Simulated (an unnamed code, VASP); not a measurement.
**SrMoO3 (perovskite prototype): VASP beside the unnamed code**

Aim: how closely do two programs agree when they are given the same cell, functional and k mesh? The start cell is built, not measured: As first built, before any earlier steps moved the atoms or strained the cell (in the runner's words): perovskite prototype, lattice typed by the model. The cell is taken from a series of runs on this material, whose earlier steps may have relaxed, scaled, displaced or heated it; both programs get it as it stands.

Method: plane waves, with VASP 6.6.1 beside it; PBEsol, in the unnamed code.

**1. The starting structure**

It takes space group Pm-3m (No. 221, cubic). Conventional cell: a = 3.980 Å, b = 3.980 Å, c = 3.980 Å, α = 90.00°, β = 90.00°, γ = 90.00°. Nearest to Sr lie 12 O at 2.81 Å. Mo has 6 O at 1.99 Å nearest. Nearest to O lie 2 Mo at 1.99 Å and 4 Sr at 2.81 Å. As first built, before any earlier steps moved the atoms or strained the cell (in the runner's words): perovskite prototype, lattice typed by the model. Farther neighbours and most contacts between anions are not listed.

Coordinates:

```cif
data_structure
_symmetry_space_group_name_H-M 'Pm-3m'
_symmetry_Int_Tables_number 221
_cell_length_a 3.9800
_cell_length_b 3.9800
_cell_length_c 3.9800
_cell_angle_alpha 90.000
_cell_angle_beta 90.000
_cell_angle_gamma 90.000
_cell_volume 63.04
loop_
_atom_site_label
_atom_site_type_symbol
_atom_site_symmetry_multiplicity
_atom_site_Wyckoff_symbol
_atom_site_fract_x
_atom_site_fract_y
_atom_site_fract_z
_atom_site_occupancy
Sr1 Sr 1 b 0.50000 0.50000 0.50000 1
Mo1 Mo 1 a 0.00000 0.00000 0.00000 1
O1 O 3 d 0.50000 0.00000 0.00000 1
```

**2. The unnamed code: relaxation of cell and atoms, PBEsol**

The unnamed code runs on its default PAW (the set named soft_2) files.

The relaxed volume is the usual yardstick between codes: in a stiff, nearly cubic crystal its relative difference is about their pressure difference at one cell divided by the bulk modulus.

File input.yaml:

```yaml
crystal:
  lattice:
    - [3.98, 0.0, 0.0]
    - [0.0, 3.98, 0.0]
    - [0.0, 0.0, 3.98]
  atoms:
    - { symbol: Sr, position: [0.5, 0.5, 0.5] }
    - { symbol: Mo, position: [0.0, 0.0, 0.0], spin: 2.0 }
    - { symbol: O, position: [0.5, 0.0, 0.0] }
    - { symbol: O, position: [0.0, 0.5, 0.0] }
    - { symbol: O, position: [0.0, 0.0, 0.5] }
magnetization:
  spin_polarized: true
kpoints:
  mp_grid: { grid: [6, 6, 6] }
hamiltonian:
  xc: pbesol
scf:
  occupations: { method: fermi_dirac, width: 0.05 }
output: {}
relax:
  cell: {}
  max_steps: 40
```

Run with:

```console
$ dft run input.yaml --threads 4 --pin off --max-ram 14336MiB --backend cpu --events-out ev --progress --plain --runs-dir out
```

Numbers of over 12 decimals in the logs are rounded to 6 here.

The log of the run:

```text
Engine: dft, aarch64-unknown-linux-gnu
Pseudopotentials: kind: paw
Pseudopotential: Sr, paw, valence charge 10, recommended cutoff 420 eV (normal), Sr.paw
Pseudopotential: Mo, paw, valence charge 14, recommended cutoff 420 eV (normal), Mo.paw
Pseudopotential: O, paw, valence charge 6, recommended cutoff 420 eV (normal), O.paw
Functional definition: PBEsol
  exchange = pbesol_x
  correlation = pbesol_c
Crystal: 5 atoms, lattice volume = 63.045 Å³
Basis set: ecut = 420 eV, 1237 PW (Γ), exchange–correlation on 54×54×54 points (8 copies of the dense FFT grid, shifted against one another)
Bands: 27, of which v1, the nominal top of the filled ones, is band 21 counted from 1 (20 counted from 0)
Symmetry: 48 space group operations
Space group: Pm-3m (ITA 221), of the structure as read, at distance tolerance 4.0e-5 Å
Magnetic group: BNS 221.92 (UNI 1594), of the structure as read, at distance tolerance 4.0e-5 Å
k-points: 20 of 216
Non-local potential: Sr, projectors of the file, l = 0: 3, l = 1: 2, l = 2: 2
Non-local potential: Mo, projectors of the file, l = 0: 3, l = 1: 2, l = 2: 2, l = 3: 1
Non-local potential: O, projectors of the file, l = 0: 2, l = 1: 2, l = 2: 1
PAW form: soft (Blöchl's): semilocal exchange-correlation on the pseudo side does not see the compensation charge
PAW frozen core: Sr, regenerated for the run's functional, and the local potential with it (the file was generated under x = pbe(κ = 0.804, μ = 0.219515), c = pbe(β = 0.066725))
PAW frozen core: Mo, regenerated for the run's functional, and the local potential with it (the file was generated under x = pbe(κ = 0.804, μ = 0.219515), c = pbe(β = 0.066725))
PAW frozen core: O, regenerated for the run's functional, and the local potential with it (the file was generated under x = pbe(κ = 0.804, μ = 0.219515), c = pbe(β = 0.066725))
PAW one-centre angular grid: Sr, 110 points (default); XC on 64 Gauss nodes
PAW one-centre angular grid: Mo, 590 points (default); XC on 64 Gauss nodes
PAW one-centre angular grid: O, 110 points (default); XC on 64 Gauss nodes
Initial density: superposition of atomic densities (chi_scale 0.1, normalization cell, long waves kept (reshape's long-wave potential 0.00 eV rms))
Starting moments: Σ|m| = 2 μB on 1 of 5 sites
Initial wavefunctions: pseudopotential atomic-orbital guess
Functional: x = pbesol(κ = 0.804, μ = 0.123457), c = pbesol(β = 0.046)
SCF iter   1: F=—  HF=-10077.879549 eV  |F-HF|=—  |Δ(HF+E_count)|=         —  Δρ=4.78e-2 (↑4.78e-2 ↓2.97e-2)  dr2=5.45e0  dr2_m=1.49e-1  M=1.275 μB ∫|m|=1.309 μB  β_m=0.30  ethr=3.10e-3  ⟨swp⟩=7.5  Hψ=5468  notcnv=0
Mixer restart at iter 1: flushing history
preconditioner: auto → Kerker (q_TF=auto, 2.550 Å⁻¹)  [metal: Δε(μ)=0.086 eV  Ē_g=13.422 eV  σ=0.050 eV  W_gap=0.36  n_scr=18 (ndim 8)  ℏωp=26.5 eV  f_vac=0.000  D(μ)=2.66/eV (n_scr^D=26)]
spin=Collinear: Kerker preconditioning applied to the charge; magnetization (m = ρ↑ − ρ↓) channel mixes plain (no charge-response kernel on spin).
SCF iter   2: F=—  HF=-10077.559428 eV  |F-HF|=—  |Δ(HF+E_count)|=   3.20e-1  Δρ=3.53e-2 (↑3.53e-2 ↓2.17e-2)  dr2=3.02e0  dr2_m=8.94e-2  M=1.139 μB ∫|m|=1.179 μB  β_m=0.65  ethr=3.10e-3  ⟨swp⟩=2.2  Hψ=1673  notcnv=0  defer=23
SCF iter   3: F=—  HF=-10076.881608 eV  |F-HF|=—  |Δ(HF+E_count)|=   6.78e-1  Δρ=1.01e-2 (↑1.01e-2 ↓8.47e-3)  dr2=1.37e-1  dr2_m=2.71e-2  M=0.656 μB ∫|m|=0.688 μB  β_m=0.73  ethr=3.10e-3  ⟨swp⟩=3.6  Hψ=2902  notcnv=0  defer=18
SCF iter   4: F=—  HF=-10076.977458 eV  |F-HF|=—  |Δ(HF+E_count)|=         —  Δρ=7.75e-3 (↑4.31e-3 ↓7.75e-3)  dr2=3.92e-2  dr2_m=1.54e-2  M=0.485 μB ∫|m|=0.494 μB  β_m=0.73  ethr=3.27e-4  ⟨swp⟩=3.6  Hψ=2224  notcnv=0  defer=13
Mixer restart at iter 4: flushing history
SCF iter   5: F=—  HF=-10076.984957 eV  |F-HF|=—  |Δ(HF+E_count)|=   7.50e-3  Δρ=3.02e-3 (↑3.02e-3 ↓2.71e-3)  dr2=7.29e-3  dr2_m=2.57e-3  M=0.470 μB ∫|m|=0.475 μB  β_m=0.84  ethr=9.33e-5  ⟨swp⟩=2.2  Hψ=1823  notcnv=0  defer=13
SCF iter   6: F=—  HF=-10076.984194 eV  |F-HF|=—  |Δ(HF+E_count)|=   7.64e-4  Δρ=1.55e-3 (↑8.92e-4 ↓1.55e-3)  dr2=3.43e-3  dr2_m=2.59e-4  M=0.457 μB ∫|m|=0.460 μB  β_m=0.86  ethr=1.74e-5  ⟨swp⟩=2.0  Hψ=1780  notcnv=0  defer=13
SCF iter   7: F=—  HF=-10076.983752 eV  |F-HF|=—  |Δ(HF+E_count)|=   4.42e-4  Δρ=2.34e-4 (↑2.30e-4 ↓2.34e-4)  dr2=1.92e-4  dr2_m=3.92e-7  M=0.448 μB ∫|m|=0.450 μB  β_m=0.93  ethr=8.17e-6  ⟨swp⟩=2.1  Hψ=1592  notcnv=0  defer=13
SCF iter   8: F=—  HF=-10076.983743 eV  |F-HF|=—  |Δ(HF+E_count)|=   9.04e-6  Δρ=7.09e-5 (↑5.98e-5 ↓7.09e-5)  dr2=7.40e-6  dr2_m=1.42e-6  M=0.447 μB ∫|m|=0.448 μB  β_m=0.97  ethr=4.56e-7  ⟨swp⟩=2.0  Hψ=1606  notcnv=0  defer=13
[...]
SCF iter   5: F=—  HF=-10077.000641 eV  |F-HF|=—  |Δ(HF+E_count)|=   1.63e-8  Δρ=5.44e-7 (↑5.44e-7 ↓5.17e-7)  dr2=1.83e-10  dr2_m=3.09e-12  M=0.440 μB ∫|m|=0.442 μB  β_m=0.91  ethr=1.16e-11  ⟨swp⟩=2.2  Hψ=1539  notcnv=0
SCF iter   6: F=—  HF=-10077.000641 eV  |F-HF|=—  |Δ(HF+E_count)|=  2.49e-10  Δρ=6.78e-8 (↑6.47e-8 ↓6.78e-8)  dr2=1.55e-11  dr2_m=2.19e-14  M=0.440 μB ∫|m|=0.442 μB  β_m=0.95  ethr=1.00e-12  ⟨swp⟩=2.1  Hψ=1655  notcnv=0
SCF iter   7: F=-10077.000641 eV  HF=-10077.000641 eV  |F-HF|=2.91e-11  |Δ(HF+E_count)|=  1.46e-11  Δρ=1.02e-7 (↑9.42e-8 ↓1.02e-7)  dr2=3.11e-11  dr2_m=2.85e-14  M=0.440 μB ∫|m|=0.442 μB  ethr=1.00e-12  ⟨swp⟩=3.0  Hψ=3554  notcnv=0
SCF 4 converged in 7 iterations: F = -10077.000641 eV  dr2 = 3.11e-11
relax step   4: F+E_penalty+E_count = -10077.00064080 eV  Δ(F+E_penalty+E_count) = +4.079e-3 eV  max|allowed force component| = 1.783e-30 eV/Å  Δτ_max = 0.0000 Å  P = -0.140 GPa  Ω = 61.803 Å³  stress off target by 1.40e-1 GPa  SCF on the basis re-selected at this cell (its energy is not comparable with the rows above)  (7 SCF iters)
[...]
relax step   5: F+E_penalty+E_count = -10077.00081577 eV  Δ(F+E_penalty+E_count) = -1.750e-4 eV  max|allowed force component| = 5.101e-30 eV/Å  Δτ_max = 0.0000 Å  P = -0.002 GPa  Ω = 61.761 Å³  energy of the carried Pulay correction = +1.563e-4 eV  (6 SCF iters, dr2 threshold 4.93e-8 eV, accepted)
[...]
relax step   6: F+E_penalty+E_count = -10077.00046017 eV  Δ(F+E_penalty+E_count) = +3.556e-4 eV  max|allowed force component| = 7.862e-30 eV/Å  Δτ_max = 0.0000 Å  P = -0.004 GPa  Ω = 61.761 Å³  stress off target by 4.41e-3 GPa  SCF on the basis re-selected at this cell (its energy is not comparable with the rows above)  (5 SCF iters)
basis re-selected at this cell: Δ(F+E_penalty+E_count) = +3.556e-4 eV, ΔP = -0.002 GPa vs the last step (what re-selecting the basis moved, of the pressure what is left beyond the Pulay correction that the steps carried, after the strain that the cell walked since its last selection, with what the two solves' SCF thresholds leave and, on support functions, any second-order correction that the steps lacked; it is no m [...]
SCF converged after 5 iterations
Magnetization: 0.4402 μB (21.2201 up, 20.7799 down)
Absolute magnetization: 0.4422 μB (∫|ρ↑−ρ↓|, with the PAW one-centre terms)
Spin contamination: 0.0005 ħ² per cell (⟨S²⟩ above its minimum at these occupations)
Per-site moments (μB) at R_I (Å): [(0.0017916, 1.152962), (0.207689, 0.815267), (0.025969, 0.815267), (0.025969, 0.815267), (0.025969, 0.815267)]
Free energy (F): -10077.000460 eV
Harris-Foulkes:  -10077.000460 eV  (|F-HF|=1.09e-11)
Internal energy: -10076.974422 eV  (E = F + TS)
E sigma→0 (E₀):  -10076.987441 eV
Entropy (-TS):   -0.026038 eV (-5.208 meV/atom)
Fermi energy:    14.149819 eV
--- Per-component energies (eV) ---
  E_band       = -165.111287
  E_kinetic    = 1213.230306
  E_local      = -2630.302537  (includes V_loc(G=0)·N_el)
  E_nonlocal   = 491.599302
  E_hartree    = 862.834225
  E_xc         = -573.931965
  E_vxc        = -672.330386  (∫ρ·V_xc dr)
  E_paw        = -6244.785608  (= ΣΔE_a)
  E_vpaw       = -292.984000  (= ΣTr[D̂ρ^β])
  E_aug_tail   = 0.007360  (compensation charges beyond the density's cutoff)
  E_ewald      = -3196.075014
  E_core_change = 0.449510  (= ΣΔE_core)
  E_smearing   = -0.026038  (= −TS)
  E_closure    = 0.000000  (closes the sum)
  Σ components = -10077.000460   (vs F -10077.000460, Δ=0.00e0)
--- Forces (eV/Å), atoms counted from 1 ---
  atom   1  Sr     0.00000000    -0.00000000    -0.00000000
  atom   2  Mo    -0.00000000     0.00000000     0.00000000
  atom   3  O     -0.00000000     0.00000000    -0.00000000
  atom   4  O      0.00000000     0.00000000     0.00000000
  atom   5  O     -0.00000000    -0.00000000     0.00000000
  max |Σ_I F_I| component: 1.33e-29 eV/Å
--- Stress (GPa, compression-positive) ---
       -0.004414       0.000000      -0.000000
        0.000000      -0.004414      -0.000000
       -0.000000      -0.000000      -0.004414
  P = ⅓ Tr σ = -0.0044 GPa (-0.044 kbar)
--- Relaxed structure (4 steps of the walk, 4 accepted, 2 SCFs on fresh bases) ---
  F+E_penalty+E_count = -10077.00046017 eV   max|allowed force component| = 7.862e-30 eV/Å   (the final SCF, on the basis selected at the relaxed cell)
  cell:  # Å, volume = 61.7615 Å³
    - [3.952809, 0, 0]
    - [0, 3.952809, 0]
    - [0.0, 0, 3.952809]
  atoms:
    - { symbol: Sr, position: [0.5, 0.5, 0.5] }
    - { symbol: Mo, position: [0, 0, 0] }
    - { symbol: O, position: [0.5, 0, 0] }
    - { symbol: O, position: [0, 0.5, 0] }
    - { symbol: O, position: [0, 0, 0.5] }
```

It took 7.4 s on 4 threads of Arm Neoverse V1, shared host; peak memory 0.38 GiB.

In the SCF lines HF is the Harris–Foulkes energy and dr2 the Hartree energy of the density residual, in eV; the loop may stop once dr2 is under the threshold and the program's other checks hold. Hψ counts applications of the Hamiltonian.

[end of part 1 of 2]

[Lines on the potential files, build, host, timing and source positions are cut from VASP's logs without a mark.]

[Logs are printed without paths, hosts, clocks, repeated set-up lines and the standing remarks that a program may print on its own settings, such as how far it seeks lower states.]

[Hosts, paths, dates, database ids (printed as entryN), source tags and the programs' standing remarks are cut or masked in the printed files.]

[VASP runs that did not converge can be left out without a line of their own.]
